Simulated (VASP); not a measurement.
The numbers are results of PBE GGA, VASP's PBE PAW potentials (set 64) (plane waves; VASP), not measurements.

VASP ran on this input.

### INCAR
```
ALGO = Normal
DIPOL = 0.5 0.5 0.5
EDIFF = 1E-5
EDIFFG = -0.03
ENCUT = 400
GGA = PE
IBRION = 2
IDIPOL = 3
ISIF = 2
ISMEAR = 1
LASPH = T
LCHARG = F
LDIPOL = T
LMAXMIX = 4
LREAL = F
LWAVE = T
NELM = 100
NELMIN = 4
NSW = 50
PREC = Normal
SIGMA = 0.1
SYSTEM = Ag16
```

### POSCAR
```
Ag16
1.0
  5.8654118103   0.0000000000   0.0000000000
  0.0000000000   5.8654118103   0.0000000000
  0.0000000000   0.0000000000  20.4179376236
Ag
16
Cart
  1.4663529526   1.4663529526   7.0983572687
  4.3990588577   1.4663529526   7.0983572687
  1.4663529526   4.3990588577   7.0983572687
  4.3990588577   4.3990588577   7.0983572687
  0.0000000000   0.0000000000   9.1721051034
  2.9327059052   0.0000000000   9.1721051034
  0.0000000000   2.9327059052   9.1721051034
  2.9327059052   2.9327059052   9.1721051034
  1.4663529526   1.4663529526  11.2458325202
  4.3990588577   1.4663529526  11.2458325202
  1.4663529526   4.3990588577  11.2458325202
  4.3990588577   4.3990588577  11.2458325202
  0.0000000000   0.0000000000  13.3195803549
  2.9327059052   0.0000000000  13.3195803549
  0.0000000000   2.9327059052  13.3195803549
  2.9327059052   2.9327059052  13.3195803549
```

KPOINTS:
```
K-points
0
Gamma
5 5 1
```

POTCAR, in this order: Ag (PBE.64 set). Program: vasp_std.

Output of the run:

### OSZICAR
```
       N       E                     dE             d eps       ncg     rms          rms(c)
DAV:   1     0.983374118571E+03    0.98337E+03   -0.71044E+04  1260   0.118E+03
DAV:   2    -0.620013699227E+00   -0.98399E+03   -0.92199E+03  1373   0.280E+02
DAV:   3    -0.424202474058E+02   -0.41800E+02   -0.40751E+02  1406   0.539E+01
DAV:   4    -0.431588768672E+02   -0.73863E+00   -0.73695E+00  1391   0.726E+00
DAV:   5    -0.431750470768E+02   -0.16170E-01   -0.16167E-01  1455   0.107E+00    0.160E+01
DAV:   6    -0.400965063522E+02    0.30785E+01   -0.11462E+01  1298   0.137E+01    0.107E+01
DAV:   7    -0.399895975508E+02    0.10691E+00   -0.28919E-01  1306   0.174E+00    0.587E+00
DAV:   8    -0.399616767844E+02    0.27921E-01   -0.21258E-02  1321   0.108E+00    0.365E-01
DAV:   9    -0.399613558607E+02    0.32092E-03   -0.28835E-03  1366   0.479E-01    0.952E-02
DAV:  10    -0.399613967071E+02   -0.40846E-04   -0.60447E-04  1339   0.928E-02    0.498E-02
DAV:  11    -0.399614045421E+02   -0.78350E-05   -0.38087E-04  1298   0.149E-01    0.449E-02
DAV:  12    -0.399614299209E+02   -0.25379E-04   -0.10022E-04  1274   0.101E-01    0.129E-02
DAV:  13    -0.399615632231E+02   -0.13330E-03   -0.41658E-05   952   0.156E-02    0.565E-03
DAV:  14    -0.399615827237E+02   -0.19501E-04   -0.12085E-05   793   0.116E-02    0.353E-03
DAV:  15    -0.399616533051E+02   -0.70581E-04   -0.80354E-06   777   0.469E-03    0.295E-03
DAV:  16    -0.399617215516E+02   -0.68246E-04   -0.41807E-06   769   0.935E-03    0.238E-03
DAV:  17    -0.399617701898E+02   -0.48638E-04   -0.21424E-06   753   0.590E-03    0.158E-03
DAV:  18    -0.399617875546E+02   -0.17365E-04   -0.45534E-07   752   0.190E-03    0.358E-04
DAV:  19    -0.399617948776E+02   -0.73230E-05   -0.21511E-07   737   0.139E-03
   1 F= -.39961795E+02 E0= -.39961955E+02  d E =-.399618E+02
       N       E                     dE             d eps       ncg     rms          rms(c)
DAV:   1    -0.399680670416E+02   -0.62795E-02   -0.33322E+00  1260   0.513E+00    0.105E-01
DAV:   2    -0.399699694077E+02   -0.19024E-02   -0.20036E-02  1281   0.611E-01    0.749E-02
DAV:   3    -0.399699584902E+02    0.10917E-04   -0.35029E-04  1368   0.638E-02    0.477E-02
DAV:   4    -0.399699417477E+02    0.16743E-04   -0.64357E-05  1281   0.293E-02    0.765E-03
DAV:   5    -0.399699420232E+02   -0.27548E-06   -0.19662E-06   703   0.804E-03
   2 F= -.39969942E+02 E0= -.39970185E+02  d E =-.814715E-02
       N       E                     dE             d eps       ncg     rms          rms(c)
DAV:   1    -0.399690083634E+02    0.93338E-03   -0.12202E+01  1260   0.981E+00    0.208E-01
DAV:   2    -0.399759878495E+02   -0.69795E-02   -0.73399E-02  1271   0.117E+00    0.144E-01
DAV:   3    -0.399759316516E+02    0.56198E-04   -0.12728E-03  1354   0.122E-01    0.893E-02
DAV:   4    -0.399758651950E+02    0.66457E-04   -0.22994E-04  1282   0.561E-02    0.137E-02
DAV:   5    -0.399758638994E+02    0.12956E-05   -0.78648E-06   729   0.159E-02
   3 F= -.39975864E+02 E0= -.39976187E+02  d E =-.140690E-01
       N       E                     dE             d eps       ncg     rms          rms(c)
DAV:   1    -0.399758662407E+02   -0.10457E-05   -0.13146E-02  1262   0.322E-01    0.675E-03
DAV:   2    -0.399758740316E+02   -0.77909E-05   -0.76084E-05  1264   0.379E-02    0.507E-03
DAV:   3    -0.399758740369E+02   -0.52751E-08   -0.12889E-06   701   0.412E-03    0.312E-03
DAV:   4    -0.399758741875E+02   -0.15060E-06   -0.70272E-07   716   0.272E-03
   4 F= -.39975874E+02 E0= -.39976198E+02  d E =-.140793E-01
       N       E                     dE             d eps       ncg     rms          rms(c)
DAV:   1    -0.399765267019E+02   -0.65267E-03   -0.49036E-01  1260   0.195E+00    0.398E-02
DAV:   2    -0.399768188042E+02   -0.29210E-03   -0.29213E-03  1279   0.233E-01    0.267E-02
DAV:   3    -0.399768148292E+02    0.39750E-05   -0.49100E-05  1263   0.307E-02    0.194E-02
DAV:   4    -0.399768129374E+02    0.18918E-05   -0.16241E-05   708   0.141E-02
   5 F= -.39976813E+02 E0= -.39977191E+02  d E =-.938750E-03
```

File OUTCAR:
```
------------------------ aborting loop because EDIFF is reached ----------------------------------------
  FORCE on cell =-STRESS in cart. coord.  units (eV):
  Direction    XX          YY          ZZ          XY          YZ          ZX
  --------------------------------------------------------------------------------------
  Total       -5.4552854     -5.4552854     -1.7201758      0.0000000      0.0000000      0.0000000
  in kB      -12.4428299    -12.4428299     -3.9235079      0.0000000      0.0000000      0.0000000
  external PRESSURE =      -9.6030559 kB  Pullay stress =       0.0000000 kB
  volume of cell :      702.44
      direct lattice vectors                 reciprocal lattice vectors
     5.865411810  0.000000000  0.000000000     0.170491013  0.000000000  0.000000000
     0.000000000  5.865411810  0.000000000     0.000000000  0.170491013  0.000000000
     0.000000000  0.000000000 20.417937624     0.000000000  0.000000000  0.048976543
 POSITION                                       TOTAL-FORCE (eV/Angst)
 -----------------------------------------------------------------------------------
      1.46635      1.46635      7.11514        -0.000000     -0.000000      0.028386
      4.39906      1.46635      7.11514        -0.000000      0.000000      0.028386
      1.46635      4.39906      7.11514         0.000000      0.000000      0.028386
      4.39906      4.39906      7.11514        -0.000000      0.000000      0.028386
      0.00000      5.86541      9.15650         0.000000      0.000000      0.025886
      2.93271      5.86541      9.15650         0.000000     -0.000000      0.025886
      0.00000      2.93271      9.15650         0.000000      0.000000      0.025886
      2.93271      2.93271      9.15650         0.000000      0.000000      0.025886
      1.46635      1.46635     11.26144        -0.000000     -0.000000     -0.025886
      4.39906      1.46635     11.26144        -0.000000     -0.000000     -0.025886
      1.46635      4.39906     11.26144        -0.000000      0.000000     -0.025886
      4.39906      4.39906     11.26144        -0.000000      0.000000     -0.025886
      0.00000      0.00000     13.30280        -0.000000     -0.000000     -0.028386
      2.93271      5.86541     13.30280         0.000000     -0.000000     -0.028386
      0.00000      2.93271     13.30280         0.000000      0.000000     -0.028386
      2.93271      2.93271     13.30280         0.000000     -0.000000     -0.028386
 -----------------------------------------------------------------------------------
    total drift:                                0.000000      0.000000      0.000000
  FREE ENERGIE OF THE ION-ELECTRON SYSTEM (eV)
  ---------------------------------------------------
  free  energy   TOTEN  =       -39.9768129374 eV

  energy  without entropy=      -39.9779478289  energy(sigma->0) =      -39.97719123

 reached required accuracy - stopping structural energy minimisation
```
(Selected blocks of OUTCAR.)

CONTCAR:
```
Ag16
   1.00000000000000
     5.8654118103000004    0.0000000000000000    0.0000000000000000
     0.0000000000000000    5.8654118103000004    0.0000000000000000
     0.0000000000000000    0.0000000000000000   20.4179376236000003
  Ag
    16
Direct
     0.2500000000000000    0.2500000000000000    0.3484747629729081
     0.7500000000000000    0.2500000000000000    0.3484747629729081
     0.2500000000000000    0.7500000000000000    0.3484747629729081
     0.7500000000000000    0.7500000000000000    0.3484747629729081
     0.0000000000000000    1.0000000000000000    0.4484537038927753
     0.5000000000000000    1.0000000000000000    0.4484537038927753
     0.0000000000000000    0.5000000000000000    0.4484537038927753
     0.5000000000000000    0.5000000000000000    0.4484537038927753
     0.2500000000000000    0.2500000000000000    0.5515462961072247
     0.7500000000000000    0.2500000000000000    0.5515462961072247
     0.2500000000000000    0.7500000000000000    0.5515462961072247
     0.7500000000000000    0.7500000000000000    0.5515462961072247
     0.0000000000000000    0.0000000000000000    0.6515252370270919
     0.5000000000000000    1.0000000000000000    0.6515252370270919
     0.0000000000000000    0.5000000000000000    0.6515252370270919
     0.5000000000000000    0.5000000000000000    0.6515252370270919
```

OUTCAR:
```
 val. band max:        0.8407441363   @ k =   0.2000   0.0000   0.0000

 cond. band min:       0.8625132925   @ k =   0.0000   0.0000   0.0000


 Fermi energy:         0.8611920428

 k-point     1 :       0.0000    0.0000    0.0000
  band No.  band energies     occupation
      1      -6.2971      2.00000
      2      -5.3504      2.00000
      3      -5.2483      2.00000
      4      -5.2483      2.00000
      5      -5.2161      2.00000
      6      -5.2057      2.00000
      7      -5.2057      2.00000
      8      -5.2057      2.00000
      9      -5.2057      2.00000
     10      -5.1176      2.00000
     11      -5.1176      2.00000
     12      -5.0473      2.00000
     13      -4.8202      2.00000
     14      -4.8087      2.00000
     15      -4.6521      2.00000
     16      -4.6521      2.00000
     17      -4.5669      2.00000
     18      -4.5669      2.00000
     19      -4.5669      2.00000
     20      -4.5669      2.00000
     21      -4.4327      2.00000
     22      -4.4327      2.00000
     23      -4.2997      2.00000
     24      -4.0495      2.00000
     25      -4.0403      2.00000
     26      -4.0403      2.00000
     27      -4.0403      2.00000
     28      -4.0403      2.00000
     29      -3.9227      2.00000
     30      -3.9227      2.00000
     31      -3.9227      2.00000
     32      -3.9227      2.00000
     33      -3.8233      2.00000
     34      -3.8233      2.00000
     35      -3.8233      2.00000
     36      -3.8233      2.00000
     37      -3.7934      2.00000
     38      -3.7934      2.00000
     39      -3.3728      2.00000
     40      -3.3728      2.00000
     41      -3.3728      2.00000
     42      -3.3728      2.00000
     43      -3.3647      2.00000
     44      -3.3647      2.00000
     45      -3.2944      2.00000
     46      -3.2944      2.00000
     47      -3.2628      2.00000
     48      -3.2628      2.00000
     49      -3.2628      2.00000
     50      -3.2628      2.00000
     51      -3.1557      2.00000
...
```

The cell is a thin slab with vacuum, built from Ag (fcc): (100) face.
